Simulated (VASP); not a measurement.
# FeBr3 (Pm-3m) in VASP: a series of runs

The runs below take FeBr3 through single point, with PBEsol.

All numbers are computed with VASP 6.6.1; they aren't measurements. Logs are shortened: lines on timing, memory, paths and dates and some standing lists are left out, and cuts for length are marked.

## (1) The cell of the first run

The structure is cubic, space group Pm-3m (No. 221). The conventional cell has a = 4.868 Å, b = 4.868 Å, c = 4.868 Å, α = 90.00°, β = 90.00°, γ = 90.00°. Within 3.2 Å of Fe (site symmetry m-3m) lie 6 Br at 2.43 Å. Br (site symmetry 4/mmm) has 2 Fe at 2.43 Å within 3.2 Å.

## (2) Single point, PBEsol, collinear spin, ferromagnetic start (28.84 Å³/atom)

Input file INCAR:

```
  PREC = Accurate
  ENCUT = 520
  EDIFF = 1E-6
  ISMEAR = 0
  SIGMA = 0.05
  LREAL = F
  LASPH = T
  NELM = 150
  ALGO = Normal
  ISIF = 2
  LWAVE = F
  LCHARG = T
  ISPIN = 2
  MAGMOM = 3.36 0 0 0
  LORBIT = 11
  LMAXMIX = 4
  GGA = PS
  LELF = T
  LVHAR = T
  NBANDS = 26
```

Input file KPOINTS:

```
regular mesh
0
Gamma
  6 6 6
```

Input file POSCAR:

```
FeBr3
1.0
    4.8680766421      0.0000000000      0.0000000000
    0.0000000000      4.8680766421      0.0000000000
    0.0000000000      0.0000000000      4.8680766421
Fe Br
1 3
Direct
    0.0000000000      0.0000000000      0.0000000000
    0.5000000000      0.0000000000      0.0000000000
    0.0000000000      0.0000000000      0.5000000000
    0.0000000000      0.5000000000      0.0000000000
```

Potentials or basis: VASP PAW PBE potentials, release 64 (Fe, Br).

Command:

```
cat potpaw_PBE.64/Fe/POTCAR potpaw_PBE.64/Br/POTCAR > POTCAR
mpirun -np 1 vasp_std > vasp.out
```

OUTCAR:

```text
PREC = Accurate
   ENCUT = 520
   EDIFF = 1E-6
   ISMEAR = 0
   LREAL = F
   LASPH = T
   NELM = 150
   ISIF = 2
   ISPIN = 2
   LORBIT = 11
   GGA = PS

 ion  position               nearest neighbor table
   1  0.000  0.000  0.000-   2 2.43   3 2.43   4 2.43   3 2.43   4 2.43   2 2.43
   2  0.500  0.000  0.000-   1 2.43   1 2.43
   3  0.000  0.000  0.500-   1 2.43   1 2.43
   4  0.000  0.500  0.000-   1 2.43   1 2.43

  LATTYP: Found a simple cubic cell.
 ALAT       =     4.8680766421

  Lattice vectors:

 A1 = (   4.8680766421,   0.0000000000,   0.0000000000)
 A2 = (   0.0000000000,   4.8680766421,   0.0000000000)
 A3 = (   0.0000000000,   0.0000000000,   4.8680766421)

Analysis of symmetry for initial positions (statically):
=====================================================================
 Subroutine PRICEL returns:
 Original cell was already a primitive cell.

 Routine SETGRP: Setting up the symmetry group for a
 simple cubic supercell.

 Subroutine GETGRP returns: Found 48 space group operations
 (whereof 48 operations were pure point group operations)
 out of a pool of 48 trial point group operations.

The static configuration has the point symmetry O_h .

Analysis of symmetry for dynamics (positions and initial velocities):
=====================================================================
 Subroutine PRICEL returns:
 Original cell was already a primitive cell.

 Routine SETGRP: Setting up the symmetry group for a
 simple cubic supercell.

 Subroutine GETGRP returns: Found 48 space group operations
 (whereof 48 operations were pure point group operations)
 out of a pool of 48 trial point group operations.

The dynamic configuration has the point symmetry O_h .

Analysis of structural, dynamic, and magnetic symmetry:
=====================================================================
 Subroutine PRICEL returns:
 Original cell was already a primitive cell.

 Routine SETGRP: Setting up the symmetry group for a
 simple cubic supercell.

 Subroutine GETGRP returns: Found 48 space group operations
 (whereof 48 operations were pure point group operations)
 out of a pool of 48 trial point group operations.

The overall configuration has the point symmetry O_h .

 Subroutine INISYM returns: Found 48 space group operations
 (whereof 48 operations are pure point group operations),
 and found     1 'primitive' translations

----------------------------------------------------------------------------------------

                                     Primitive cell

  volume of cell :     115.3645

  direct lattice vectors                    reciprocal lattice vectors
     4.868076642  0.000000000  0.000000000     0.205419938  0.000000000  0.000000000
     0.000000000  4.868076642  0.000000000     0.000000000  0.205419938  0.000000000
     0.000000000  0.000000000  4.868076642     0.000000000  0.000000000  0.205419938

  length of vectors
     4.868076642  4.868076642  4.868076642     0.205419938  0.205419938  0.205419938

  position of ions in fractional coordinates (direct lattice)
     0.000000000  0.000000000  0.000000000
     0.500000000  0.000000000  0.000000000
     0.000000000  0.000000000  0.500000000
     0.000000000  0.500000000  0.000000000

  ion indices of the primitive-cell ions
   primitive index   ion index
                 1           1
                 2           2
                 3           3
                 4           4

----------------------------------------------------------------------------------------

 KPOINTS: regular mesh

Automatic generation of k-mesh.
 Grid dimensions read from file:
 generate k-points for:    6    6    6

 Generating k-lattice:

  Cartesian coordinates                     Fractional coordinates (reciprocal lattice)
     0.034236656  0.000000000  0.000000000     0.166666667  0.000000000  0.000000000
     0.000000000  0.034236656  0.000000000     0.000000000  0.166666667  0.000000000
     0.000000000  0.000000000  0.034236656     0.000000000  0.000000000  0.166666667

  Length of vectors
     0.034236656  0.034236656  0.034236656

  Shift w.r.t. Gamma in fractional coordinates (k-lattice)
     0.000000000  0.000000000  0.000000000

 Subroutine IBZKPT returns following result:
 ===========================================

 Found     20 irreducible k-points:

 Following reciprocal coordinates:
            Coordinates               Weight
  0.000000  0.000000  0.000000      1.000000
  0.166667  0.000000  0.000000      6.000000
  0.333333  0.000000  0.000000      6.000000
  0.500000  0.000000  0.000000      3.000000
  0.166667  0.166667  0.000000     12.000000
  0.333333  0.166667  0.000000     24.000000
[... 12 lines left out ...]
  0.500000  0.500000  0.333333      6.000000
  0.500000  0.500000  0.500000      1.000000
   k-points           NKPTS =     20   k-points in BZ     NKDIM =     20   number of bands    NBANDS=     26
   number of dos      NEDOS =    301   number of ions     NIONS =      4
   total plane-waves  NPLWV =  46656
   dimension x,y,z NGX =    36 NGY =   36 NGZ =   36
   dimension x,y,z NGXF=    72 NGYF=   72 NGZF=   72
   ions per type =               1   3
   NGX,Y,Z   is equivalent  to a cutoff of  12.29, 12.29, 12.29 a.u.
   NGXF,Y,Z  is equivalent  to a cutoff of  24.59, 24.59, 24.59 a.u.
 SYSTEM =  unknown system
   PREC   = accura    normal or accurate (medium, high low for compatibility)
   ISTART =      0    job   : 0-new  1-cont  2-samecut
   ICHARG =      2    charge: 1-file 2-atom 10-const
   ISPIN  =      2    spin polarized calculation?
   LNONCOLLINEAR =      F non collinear calculations
   LSORBIT =      F    spin-orbit coupling
   LASPH  =      T    aspherical Exc in radial PAW
   ENCUT  =  520.0 eV  38.22 Ry    6.18 a.u.   9.05  9.05  9.05*2*pi/ulx,y,z
   NELM   =    150;   NELMIN=  2; NELMDL= -5     # of ELM steps
   EDIFF  = 0.1E-05   stopping-criterion for ELM
   LREAL  =      F    real-space projection
   EDIFFG = 0.1E-04   stopping-criterion for IOM
   NSW    =      0    number of steps for IOM
   IBRION =     -1    ionic relax: 0-MD 1-quasi-New 2-CG
   NFREE  =      0    steps in history (QN), initial steepest desc. (CG)
   ISIF   =      2    stress and relaxation
   ISYM   =      2    0-nonsym 1-usesym 2-fastsym
   POTIM  = 0.5000    time-step for ionic-motion
   TEBEG  =    0.0;   TEEND  =   0.0 temperature during run
   PSTRESS=    0.0 pullay stress
   NELECT =      29.0000    total number of electrons
   NUPDOWN=      -1.0000    fix difference up-down
   EMIN   =  10.00;   EMAX   =-10.00  energy-range for DOS
   EFERMI =   0.00;   METHOD = LEGACY
   ISMEAR =     0;   SIGMA  =   0.05  broadening in eV -4-tet -1-fermi 0-gaus
   EFERMI_NEDOS =   21; number of points for ismear=-14 and -15
   IALGO  =     38    algorithm
   IMIX   =      4    mixing-type and parameters
     AMIX     =   0.40;   BMIX     =  1.00
     AMIX_MAG =   1.60;   BMIX_MAG =  1.00
  volume/ion in A,a.u.               =      28.84       194.63
  Fermi-wavevector in a.u.,A,eV,Ry     =   1.033198  1.952461 14.524185  1.067497
  Thomas-Fermi vector in A             =   2.167433
   LORBIT       =     11    0 simple, 1 ext, 2 COOP (PROOUT), +10 PAW based schemes
   GGA     = PS    functional components
   LHFCALC =     F    Hartree Fock is set to
   AEXX    =    0.0000 exact exchange contribution
   IVDW    =     0    specifies the selected vdW correction
   LEPSILON=     F    determine dielectric tensor
   LRPA    =     F    only Hartree local field effects (RPA)
 spin polarized calculation
 Gauss-broadening in eV      SIGMA  =   0.05
  energy-cutoff  :      520.00
  volume of cell :      115.36
 maximum number of plane-waves:      3136
   NGX = 19   NGY = 19   NGZ = 19

 number of electron      28.9999990 magnetization       3.7493247

 Free energy of the ion-electron system (eV)
  ---------------------------------------------------
  ext. energy  EPLUGINS =         0.00000000
  ---------------------------------------------------
  free energy    TOTEN  =       -15.13445729 eV

  energy without entropy =      -15.12772491  energy(sigma->0) =      -15.13109110

 E-fermi :   0.4628     XC(G=0):  -8.2830

 val. band max:        0.4605373941   @ k =   0.5000   0.5000   0.5000
 cond. band min:       0.4891860118   @ k =   0.1667   0.1667   0.1667
 fundamental gap:      0.0286486177
 Fermi energy:         0.4627904311

 spin component 1

 k-point     1 :       0.0000    0.0000    0.0000
  band No.  band energies     occupation
      1     -14.9962      1.00000
      2     -13.7053      1.00000
      3     -13.7053      1.00000
      4      -4.1679      1.00000
      5      -4.1679      1.00000
      6      -4.1679      1.00000
[... 18 lines left out ...]
     25      13.5891      0.00000
     26      13.5892      0.00000

 k-point     2 :       0.1667    0.0000    0.0000
  band No.  band energies     occupation
      1     -14.9236      1.00000
      2     -13.7660      1.00000
      3     -13.7023      1.00000
      4      -4.4895      1.00000
      5      -4.1056      1.00000
      6      -4.1056      1.00000
[... 18 lines left out ...]
     25      12.5952      0.00000
     26      12.5953      0.00000

 k-point     3 :       0.3333    0.0000    0.0000
  band No.  band energies     occupation
      1     -14.7435      1.00000
      2     -13.9231      1.00000
      3     -13.6962      1.00000
      4      -4.9591      1.00000
      5      -3.9396      1.00000
      6      -3.9396      1.00000
[... 456 lines left out ...]
 k-point    19 :       0.5000    0.5000    0.3333
  band No.  band energies     occupation
      1     -14.0431      1.00000
      2     -13.9995      1.00000
      3     -13.9995      1.00000
      4      -6.3488      1.00000
      5      -4.7047      1.00000
      6      -4.5839      1.00000
[... 18 lines left out ...]
     25      11.4093      0.00000
     26      11.4095      0.00000

 k-point    20 :       0.5000    0.5000    0.5000
  band No.  band energies     occupation
      1     -13.9938      1.00000
      2     -13.9938      1.00000
      3     -13.9938      1.00000
      4      -6.5775      1.00000
      5      -4.7029      1.00000
      6      -4.7029      1.00000
[... 18 lines left out ...]
     25      11.6551      0.00000
     26      11.6551      0.00000
 Fermi energy:         0.4627904311

 spin component 2

 k-point     1 :       0.0000    0.0000    0.0000
  band No.  band energies     occupation
      1     -14.8146      1.00000
      2     -13.5100      1.00000
      3     -13.5100      1.00000
      4      -3.9922      1.00000
      5      -3.9922      1.00000
      6      -3.9922      1.00000
[... 18 lines left out ...]
     25      13.6772      0.00000
     26      13.6772      0.00000

 k-point     2 :       0.1667    0.0000    0.0000
  band No.  band energies     occupation
      1     -14.7424      1.00000
      2     -13.5759      1.00000
      3     -13.5069      1.00000
      4      -4.0776      1.00000
      5      -3.9199      1.00000
      6      -3.9199      1.00000
[... 18 lines left out ...]
     25      12.7403      0.00000
     26      12.7403      0.00000

 k-point     3 :       0.3333    0.0000    0.0000
  band No.  band energies     occupation
      1     -14.5617      1.00000
      2     -13.7448      1.00000
      3     -13.5007      1.00000
      4      -4.2278      1.00000
      5      -3.7431      1.00000
      6      -3.7431      1.00000
[... 456 lines left out ...]
 k-point    19 :       0.5000    0.5000    0.3333
  band No.  band energies     occupation
      1     -13.8680      1.00000
      2     -13.8296      1.00000
      3     -13.8296      1.00000
      4      -6.0535      1.00000
      5      -3.3594      1.00000
      6      -3.3479      1.00000
[... 18 lines left out ...]
     25      11.5667      0.00000
     26      11.5667      0.00000

 k-point    20 :       0.5000    0.5000    0.5000
  band No.  band energies     occupation
      1     -13.8239      1.00000
      2     -13.8239      1.00000
      3     -13.8239      1.00000
      4      -6.2850      1.00000
      5      -3.3449      1.00000
      6      -3.3449      1.00000
[... 18 lines left out ...]
     25      11.9136      0.00000
     26      11.9136      0.00000

------------------------ aborting loop because EDIFF is reached ----------------------------------------

  FORCE on cell =-STRESS in cart. coord.  units (eV):
  Direction    XX          YY          ZZ          XY          YZ          ZX
  --------------------------------------------------------------------------------------
  -------------------------------------------------------------------------------------
  Total        1.3411594      1.3411594      1.3411594      0.0000000     -0.0000000      0.0000000
  in kB       18.6259638     18.6259638     18.6259638      0.0000000     -0.0000000      0.0000000
  external PRESSURE =      18.6259638 kB  Pullay stress =       0.0000000 kB

 VOLUME and BASIS-vectors are now :
 -----------------------------------------------------------------------------
  energy-cutoff  :      520.00
  volume of cell :      115.36
      direct lattice vectors                 reciprocal lattice vectors
     4.868076642  0.000000000  0.000000000     0.205419938  0.000000000  0.000000000
     0.000000000  4.868076642  0.000000000     0.000000000  0.205419938  0.000000000
     0.000000000  0.000000000  4.868076642     0.000000000  0.000000000  0.205419938

 POSITION                                       TOTAL-FORCE (eV/Angst)
 -----------------------------------------------------------------------------------
      0.00000      0.00000      0.00000         0.000000      0.000000      0.000000
      2.43404      0.00000      0.00000         0.000000      0.000000      0.000000
      0.00000      0.00000      2.43404         0.000000      0.000000      0.000000
      0.00000      2.43404      0.00000         0.000000      0.000000      0.000000
 -----------------------------------------------------------------------------------
    total drift:                                0.000000      0.000000     -0.000000

  FREE ENERGIE OF THE ION-ELECTRON SYSTEM (eV)
  ---------------------------------------------------
  free  energy   TOTEN  =       -15.1344572904 eV

  energy  without entropy=      -15.1277249124  energy(sigma->0) =      -15.13109110

 total charge

# of ion       s       p       d       tot
------------------------------------------
    1        0.349   0.417   6.099   6.866
    2        1.610   3.205   0.028   4.842
    3        1.610   3.205   0.028   4.842
    4        1.610   3.205   0.028   4.842
--------------------------------------------------
tot          5.178  10.032   6.183  21.393

 magnetization (x)

# of ion       s       p       d       tot
------------------------------------------
    1        0.039   0.035   2.986   3.061
    2        0.013   0.131   0.004   0.148
    3        0.013   0.131   0.004   0.148
    4        0.013   0.131   0.004   0.148
--------------------------------------------------
tot          0.077   0.427   2.999   3.503
```

It took 2.3 min on 1 thread of Intel Xeon Platinum 8375C at 2.90GHz (Ice Lake), shared host; peak memory 0.28 GiB.

What came out:

| Item | Value |
| --- | --- |
| Free energy | -15.1345 eV |
| Pressure | 1.9 GPa |
| Net moment | 3.75 μB per cell |
| Site moments | Fe +3.06; Br +0.15 μB |
| Valence electrons inside the program's atomic spheres | Fe 6.87; Br 4.84 |

Caveat: the PAW data sets were made with another functional, which shifts forces and pressure a little; semilocal functionals often make such compounds metallic where correlation or magnetic order opens a gap, which also shifts bond lengths.

## (3) Single point, PBEsol, collinear spin, ferromagnetic start (29.44 Å³/atom)

This run uses another cell than the first one, of 29.44 Å³/atom.

Input file INCAR:

```
SYSTEM = FeBr3
  ALGO = Normal
  EDIFF = 1E-7
  ENCUT = 520
  GGA = PS
  ISIF = 2
  ISMEAR = 0
  ISPIN = 2
  LASPH = .TRUE.
  LCHARG = .FALSE.
  LMAXMIX = 4
  LORBIT = 11
  LREAL = .FALSE.
  LWAVE = .FALSE.
  MAGMOM = 3.39 0 0 0
  NBANDS = 26
  NELM = 150
  PREC = Accurate
  SIGMA = 0.05
```

Input file KPOINTS:

```
k-points
0
G
  6 6 6
  0 0 0
```

Input file POSCAR:

```
FeBr3
1.0
    4.9016506454      0.0000000000      0.0000000000
    0.0000000000      4.9016506454      0.0000000000
    0.0000000000      0.0000000000      4.9016506454
Fe Br
1 3
Direct
    0.0000000000      0.0000000000      0.0000000000
    0.5000000000      0.0000000000      0.0000000000
    0.0000000000      0.0000000000      0.5000000000
    0.0000000000      0.5000000000      0.0000000000
```

Potentials or basis: VASP PAW PBE potentials, release 64 (Fe, Br).

Command:

```
cat potpaw_PBE.64/Fe/POTCAR potpaw_PBE.64/Br/POTCAR > POTCAR
mpirun -np 1 vasp_std > vasp.out
```

Wall time 1.8 min (1 thread of Intel Xeon Platinum 8375C at 2.90GHz (Ice Lake), shared host); peak memory 0.29 GiB.

It converged, with:

* Free energy: -15.1551 eV
* Pressure: 0.9 GPa
* Net moment: 3.75 μB per cell
* Site moments: Fe +3.08; Br +0.14 μB
* Valence electrons inside the program's atomic spheres: Fe 6.82; Br 4.83

Levels at points of the mesh, in eV from the Fermi level:
Spin up:
```
           k point  band 12  band 13  band 14  band 15  band 16  band 17  band 18  band 19  band 20  band 21
(0.00, 0.00, 0.00)    -1.37    -1.37    -1.37    -0.95    -0.95    -0.95     2.41     5.17     7.85     7.85
(0.50, 0.00, 0.00)    -1.66    -1.48    -1.23    -1.23    -1.11    -1.11     5.98     7.06     7.18     8.67
(0.50, 0.50, 0.00)    -2.09    -1.92    -1.21    -1.21    -0.24     1.13     7.13     7.13     7.83     8.37
(0.50, 0.50, 0.50)    -1.88    -0.23    -0.23    -0.23     1.15     1.15     5.66     6.01     6.01     6.01
```
Spin down:
```
           k point  band 8  band 9  band 10  band 11  band 12  band 13  band 14  band 15  band 16  band 17
(0.00, 0.00, 0.00)   -1.18   -1.18    -0.78    -0.78    -0.78    -0.52    -0.52    -0.52    -0.10    -0.10
(0.50, 0.00, 0.00)   -2.40   -2.33    -1.46    -0.92    -0.92    -0.51    -0.10     0.53     0.53     0.72
(0.50, 0.50, 0.00)   -2.36   -2.36    -1.89    -1.89    -0.03     0.18     0.52     0.54     0.54     2.90
(0.50, 0.50, 0.50)   -3.70   -3.70    -0.02    -0.02    -0.02     0.54     0.54     0.54     2.92     2.92
```

Caveat: the PAW data sets were made with another functional, which shifts forces and pressure a little; semilocal functionals often make such compounds metallic where correlation or magnetic order opens a gap, which also shifts bond lengths.

(Continued in part 2 of 2.)
